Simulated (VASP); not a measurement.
Calculation: r2SCAN meta-GGA, VASP's PBE PAW potentials (set 64) (plane waves; VASP).

A VASP calculation is set up with these files.

KPOINTS_OPT:
```
k-points along high-symmetry lines
5
Line-mode
Reciprocal
  0.000000   0.000000   0.000000 ! GAMMA
  0.500000   0.000000   0.000000 ! X

  0.500000   0.000000   0.000000 ! X
  0.500000   0.500000   0.000000 ! S

  0.500000   0.500000   0.000000 ! S
  0.000000   0.500000   0.000000 ! Y

  0.000000   0.500000   0.000000 ! Y
  0.000000   0.000000   0.000000 ! GAMMA

  0.000000   0.000000   0.000000 ! GAMMA
  0.000000   0.000000   0.500000 ! Z

  0.000000   0.000000   0.500000 ! Z
  0.500000   0.000000   0.500000 ! U

  0.500000   0.000000   0.500000 ! U
  0.500000   0.500000   0.500000 ! R

  0.500000   0.500000   0.500000 ! R
  0.000000   0.500000   0.500000 ! T

  0.000000   0.500000   0.500000 ! T
  0.000000   0.000000   0.500000 ! Z

  0.500000   0.000000   0.000000 ! X
  0.500000   0.000000   0.500000 ! U

  0.000000   0.500000   0.000000 ! Y
  0.000000   0.500000   0.500000 ! T

  0.500000   0.500000   0.000000 ! S
  0.500000   0.500000   0.500000 ! R
```

**POSCAR**
```
HfBrN
3.5590140
  1.0000000956   0.0000000000   0.0000000000
  0.0000000000   1.1518637734   0.0000000000
  0.0000000000   0.0000000000   2.5043536751
Hf Br N
2 2 2
Cart
  0.5000000478   0.0000000000   0.2406736290
  0.0000000000   0.5759318867   2.2636800461
  0.5000000478   0.5759318867   1.6814216625
  0.0000000000   0.0000000000   0.8229320126
  0.5000000478   0.5759318867   0.0848223623
  0.0000000000   0.0000000000   2.4195313128
```

INCAR:
```
ALGO = Normal
EDIFF = 1E-7
ENCUT = 520
ISIF = 2
ISMEAR = -5
LASPH = .True.
LCHARG = .False.
LEFG = .True.
LMAXMIX = 6
LMIXTAU = .True.
LORBIT = 11
LREAL = .False.
LWAVE = .False.
METAGGA = R2SCAN
NEDOS = 601
NELM = 100
PREC = Accurate
SYSTEM = HfBrN
```

File KPOINTS:
```
Automatic mesh
0
Gamma
7 6 3
0 0 0
```

POTCAR, in this order: Hf_pv Br N (PBE.64 set). Program: vasp_std.

Output

**OUTCAR**
```
 ion  position               nearest neighbor table
   1  0.500  0.000  0.096-   6 2.12   6 2.12   5 2.12   5 2.12   4 2.73   4 2.73   2 3.21   2 3.21
                             2 3.21   2 3.21
   2  0.000  0.500  0.904-   5 2.12   5 2.12   6 2.12   6 2.12   3 2.73   3 2.73   1 3.21   1 3.21
                             1 3.21   1 3.21
   3  0.500  0.500  0.671-   2 2.73   2 2.73
   4  0.000  0.000  0.329-   1 2.73   1 2.73
   5  0.500  0.500  0.034-   2 2.12   2 2.12   1 2.12   1 2.12
   6  0.000  0.000  0.966-   1 2.12   1 2.12   2 2.12   2 2.12
  LATTYP: Found a simple orthorhombic cell.
 ALAT       =     3.5590143402
 B/A-ratio  =     1.1518636633
 C/A-ratio  =     2.5043534357
 Subroutine PRICEL returns:
 Original cell was already a primitive cell.
 Subroutine GETGRP returns: Found  8 space group operations
The static configuration has the point symmetry C_2v.
 The point group associated with its full space group is D_2h.
The dynamic configuration has the point symmetry C_2v.
 Subroutine INISYM returns: Found  8 space group operations
 Subroutine IBZKPT returns following result:
 Found     32 irreducible k-points:

 Following reciprocal coordinates:
            Coordinates               Weight
  0.000000  0.000000  0.000000      1.000000
  0.142857  0.000000  0.000000      2.000000
  0.285714  0.000000  0.000000      2.000000
  0.428571  0.000000  0.000000      2.000000
  0.000000  0.166667  0.000000      2.000000
  0.142857  0.166667  0.000000      4.000000
  0.285714  0.166667  0.000000      4.000000
  0.428571  0.166667  0.000000      4.000000
  0.000000  0.333333  0.000000      2.000000
  0.142857  0.333333  0.000000      4.000000
  0.285714  0.333333  0.000000      4.000000
  0.428571  0.333333  0.000000      4.000000
  0.000000  0.500000  0.000000      1.000000
  0.142857  0.500000  0.000000      2.000000
  0.285714  0.500000  0.000000      2.000000
  0.428571  0.500000  0.000000      2.000000
  0.000000  0.000000  0.333333      2.000000
  0.142857  0.000000  0.333333      4.000000
  0.285714  0.000000  0.333333      4.000000
  0.428571  0.000000  0.333333      4.000000
  0.000000  0.166667  0.333333      4.000000
  0.142857  0.166667  0.333333      8.000000
  0.285714  0.166667  0.333333      8.000000
  0.428571  0.166667  0.333333      8.000000
  0.000000  0.333333  0.333333      4.000000
  0.142857  0.333333  0.333333      8.000000
  0.285714  0.333333  0.333333      8.000000
  0.428571  0.333333  0.333333      8.000000
  0.000000  0.500000  0.333333      2.000000
  0.142857  0.500000  0.333333      4.000000
  0.285714  0.500000  0.333333      4.000000
  0.428571  0.500000  0.333333      4.000000
   k-points           NKPTS =     32   k-points in BZ     NKDIM =     32   number of bands    NBANDS=     26
   number of dos      NEDOS =    601   number of ions     NIONS =      6
   total plane-waves  NPLWV =  58800
   dimension x,y,z NGX =    28 NGY =   30 NGZ =   70
   dimension x,y,z NGXF=    56 NGYF=   60 NGZF=  140
   ions per type =               2   2   2
   PREC   = accura    normal or accurate (medium, high low for compatibility)
   ISTART =      0    job   : 0-new  1-cont  2-samecut
   ICHARG =      2    charge: 1-file 2-atom 10-const
   ISPIN  =      1    spin polarized calculation?
   LNONCOLLINEAR =      F non collinear calculations
   LSORBIT =      F    spin-orbit coupling
   INIWAV =      1    electr: 0-lowe 1-rand  2-diag
   ENCUT  =  520.0 eV  38.22 Ry    6.18 a.u.   6.62  7.62 16.57*2*pi/ulx,y,z
   NELM   =    100;   NELMIN=  2; NELMDL= -5     # of ELM steps
   EDIFF  = 0.1E-06   stopping-criterion for ELM
   LREAL  =      F    real-space projection
   NLSPLINE    = F    spline interpolate recip. space projectors
...
```

**OSZICAR**
```
       N       E                     dE             d eps       ncg     rms          rms(c)
DAV:   1     0.175965125177E+03    0.17597E+03   -0.22841E+04  1680   0.156E+03
DAV:   2    -0.144069393440E+03   -0.32003E+03   -0.31478E+03  2142   0.364E+02
DAV:   3    -0.166498919541E+03   -0.22430E+02   -0.22328E+02  2062   0.867E+01
DAV:   4    -0.166965289901E+03   -0.46637E+00   -0.46546E+00  2176   0.131E+01
DAV:   5    -0.166974742590E+03   -0.94527E-02   -0.94471E-02  2210   0.168E+00    0.881E+01
DAV:   6    -0.152292873350E+03    0.14682E+02   -0.43303E+01  1980   0.336E+01    0.596E+01
DAV:   7    -0.145328525843E+03    0.69643E+01   -0.75926E+00  1896   0.169E+01    0.922E+00
DAV:   8    -0.148341357924E+03   -0.30128E+01   -0.67286E+00  1830   0.146E+01    0.119E+01
DAV:   9    -0.145974324174E+03    0.23670E+01   -0.31353E+00  1786   0.105E+01    0.879E+00
DAV:  10    -0.146831173846E+03   -0.85685E+00   -0.74897E-01  1974   0.580E+00    0.301E+00
DAV:  11    -0.146769735679E+03    0.61438E-01   -0.63829E-02  1966   0.213E+00    0.118E+00
DAV:  12    -0.146915500454E+03   -0.14576E+00   -0.10707E-01  1714   0.280E+00    0.663E-01
DAV:  13    -0.146921951460E+03   -0.64510E-02   -0.55786E-03  2174   0.676E-01    0.295E-01
DAV:  14    -0.146924297877E+03   -0.23464E-02   -0.90826E-04  1940   0.281E-01    0.111E-01
DAV:  15    -0.146922387500E+03    0.19104E-02   -0.20004E-03  1762   0.405E-01    0.834E-02
DAV:  16    -0.146924529083E+03   -0.21416E-02   -0.18068E-03  1716   0.412E-01    0.101E-01
DAV:  17    -0.146924869498E+03   -0.34042E-03   -0.12339E-04  1780   0.117E-01    0.191E-02
DAV:  18    -0.146924877715E+03   -0.82168E-05   -0.74218E-06  2276   0.199E-02    0.682E-03
DAV:  19    -0.146924877984E+03   -0.26902E-06   -0.24009E-06  1878   0.118E-02    0.711E-03
DAV:  20    -0.146924878154E+03   -0.17016E-06   -0.17761E-06  1792   0.117E-02    0.356E-03
DAV:  21    -0.146924879571E+03   -0.14172E-05   -0.12246E-06  1738   0.112E-02    0.133E-03
DAV:  22    -0.146924879557E+03    0.14503E-07   -0.80353E-08  1090   0.295E-03
   1 F= -.14692488E+03 E0= -.14692488E+03  d E =0.000000E+00
       N       E                     dE             ncg
       N       E                     dE             ncg
```

### OUTCAR
```
------------------------ aborting loop because EDIFF is reached ----------------------------------------
  FORCE on cell =-STRESS in cart. coord.  units (eV):
  Direction    XX          YY          ZZ          XY          YZ          ZX
  --------------------------------------------------------------------------------------
  Total        0.0363356      0.0158628      0.0811043      0.0000000      0.0000000      0.0000000
  in kB        0.4476686      0.1954355      0.9992375      0.0000000      0.0000000      0.0000000
  external PRESSURE =       0.5474472 kB  Pullay stress =       0.0000000 kB
  volume of cell :      130.04
      direct lattice vectors                 reciprocal lattice vectors
     3.559014340  0.000000000  0.000000000     0.280976671  0.000000000  0.000000000
     0.000000000  4.099499296  0.000000000     0.000000000  0.243932229  0.000000000
     0.000000000  0.000000000  8.913029791     0.000000000  0.000000000  0.112195294
 POSITION                                       TOTAL-FORCE (eV/Angst)
 -----------------------------------------------------------------------------------
      1.77951      0.00000      0.85656         0.000000      0.000000      0.010110
      0.00000      2.04975      8.05647         0.000000      0.000000     -0.010110
      1.77951      2.04975      5.98420         0.000000      0.000000     -0.004316
      0.00000      0.00000      2.92883         0.000000      0.000000      0.004316
      1.77951      2.04975      0.30188         0.000000      0.000000      0.007419
      0.00000      0.00000      8.61115         0.000000      0.000000     -0.007419
 -----------------------------------------------------------------------------------
    total drift:                                0.000000     -0.000000      0.000000
  FREE ENERGIE OF THE ION-ELECTRON SYSTEM (eV)
  ---------------------------------------------------
  free  energy   TOTEN  =      -146.9248795569 eV

  energy  without entropy=     -146.9248795569  energy(sigma->0) =     -146.92487956

 total charge

# of ion       s       p       d       tot
------------------------------------------
    1        0.327   6.595   1.555   8.477
    2        0.327   6.595   1.555   8.477
    3        1.607   3.316   0.016   4.939
    4        1.607   3.316   0.016   4.939
    5        1.262   2.574   0.000   3.836
    6        1.262   2.574   0.000   3.836
--------------------------------------------------
tot          6.393  24.969   3.142  34.504

 Electric field gradients after diagonalization (V/A^2)
 (convention: |V_zz| > |V_xx| > |V_yy|)
----------------------------------------------------------------------
 ion       V_xx      V_yy      V_zz     asymmetry (V_yy - V_xx)/ V_zz
----------------------------------------------------------------------
   1    -158.721   -50.917   209.638       0.514
   2    -158.721   -50.917   209.638       0.514
   3      62.742    41.506  -104.248       0.204
   4      62.742    41.506  -104.248       0.204
   5      -7.135    -0.692     7.827       0.823
   6      -7.135    -0.692     7.827       0.823
```
(Selected blocks of OUTCAR.)

The structure comes from a computed database's HfBrN entry (Pmmn); how it stands against other phases isn't given here. It was relaxed first.
